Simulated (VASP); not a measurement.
Write the native input for VASP 6.6.1 that does the following.

```
Task                   : relaxation of cell and atoms
Functional             : PBEsol
Potentials or basis    : VASP PAW PBE potentials, release 64 (Al, In_d, N)
Cutoff                 : 600 eV
k mesh                 : 3 × 2 × 3
Occupations            : gaussian, width 0.02 eV
Spin                   : no spin polarisation
Further INCAR settings : ALGO = Fast; EDIFF = 1e-06; IBRION = 2; EDIFFG = -0.02; NSW = 60; ISIF = 3
```

The structure of AlIn3N4 lies in POSCAR:

```
AlIn3N4
1.0
   -3.4433426000      0.0000000000      0.0000000000
    0.0000000000      5.9640443300      0.0000000000
    1.7216713000     -2.9820221700     -5.5593551200
Al In N
1 3 4
Direct
    0.7497615300      0.4164282000      0.4995230700
    0.2497615300      0.9164282000      0.4995230700
    0.9997615400      0.3330948700      0.9995230700
    0.4997615400      0.8330948700      0.9995230700
    0.5602384600      0.2269051300      0.1204769300
    0.0602384600      0.7269051300      0.1204769300
    0.8102384700      0.1435718000      0.6204769300
    0.3102384700      0.6435718000      0.6204769300
```

The cell comes from a database or a generator and needn't be the stable form of this composition.

The input as run:

INCAR

```
SYSTEM = AlIn3N4
PREC = Accurate
ENCUT = 600
EDIFF = 1E-6
ISMEAR = 0
SIGMA = 0.02
LREAL = .FALSE.
LASPH = .TRUE.
NELM = 60
ALGO = Fast
ISIF = 3
LWAVE = .FALSE.
LCHARG = .FALSE.
GGA = PS
IBRION = 2
NSW = 60
EDIFFG = -0.02
KPAR = 2
```

KPOINTS

```
regular mesh
0
G
  3 2 3
  0 0 0
```

Potentials or basis: VASP PAW PBE potentials, release 64 (Al, In_d, N).

Command:

```bash
$ cat potpaw_PBE.64/Al/POTCAR potpaw_PBE.64/In_d/POTCAR potpaw_PBE.64/N/POTCAR > POTCAR
$ mpirun -np 2 vasp_std > vasp.out
```

It gave:

| Property | Result |
| --- | --- |
| Relaxed volume | 14.10 Å³/atom |
| Relaxed cell | a = 3.436 Å, b = 5.921 Å, c = 6.501 Å, α = 116.74°, β = 105.32°, γ = 90.00° |
| Space group after relaxing (to 0.05 Å) | Cm (No. 8) |
| Energy gained by relaxing | 101.7 meV/atom |
| Ionic steps | 22 |
| Pressure after relaxing | 0.0 GPa |
| Largest force after relaxing | 0.017 eV/Å |
| Band gap on the k mesh | 0.37 eV, direct |

Caveat: the k mesh is coarse (spacing up to 0.64 Å⁻¹), so the values aren't converged; the PAW data sets were made with another functional, which shifts forces and pressure a little; spin-orbit coupling is left out, which moves the levels of the heavy elements.

Run time: 7.4 min on 2 MPI ranks on Intel(R) Xeon(R) Platinum 8488C (Sapphire Rapids), on a shared host, peak memory 0.28 GiB a rank.
